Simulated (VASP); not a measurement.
Input:

```yaml
crystal:
  lattice:
    - [0.00000, 3.23826, 3.23826]
    - [3.23826, 0.00000, 3.23826]
    - [3.23826, 3.23826, 0.00000]
  atoms:
    - { symbol: Sn, position: [0.00000, 0.00000, 0.00000] }
    - { symbol: Sn, position: [0.25000, 0.25000, 0.25000] }
```

These are LDA (Ceperley-Alder, Perdew-Zunger) with spin-orbit coupling, VASP's LDA PAW potentials (set 64) (plane waves; VASP) values and carry that method's errors. Numerical set-up: 400 eV cut-off, 9×9×9 Γ-centred mesh, Gaussian smearing of 0.050 eV, potentials Sn_d.

Q: Give the energies of bands 23 to 35 at the high-symmetry points, in eV from the Fermi level.

A: 
```
band      Γ      X      U      L      W
----  -----  -----  -----  -----  -----
23    -0.77  -7.59  -7.11  -6.38  -7.51
24    -0.77  -7.59  -7.11  -6.38  -7.51
25    -0.40  -2.51  -3.44  -1.37  -3.19
26    -0.40  -2.51  -3.44  -1.37  -3.19
27     0.29  -2.51  -2.15  -0.94  -3.01
28     0.29  -2.51  -2.15  -0.94  -3.01
29     0.29   0.74   1.02  -0.11   3.19
30     0.29   0.74   1.02  -0.11   3.19
31     1.80   0.74   3.29   3.10   3.51
32     1.80   0.74   3.29   3.10   3.51
33     2.28   7.62   5.66   3.31   3.98
34     2.28   7.62   5.66   3.31   3.98
35     2.28   7.62   5.99   5.51   4.00
```

It has no gap at this level: it comes out as a metal or semimetal.

The compound is Sn in the diamond structure, grey tin, stable below 13 °C. It was relaxed first.
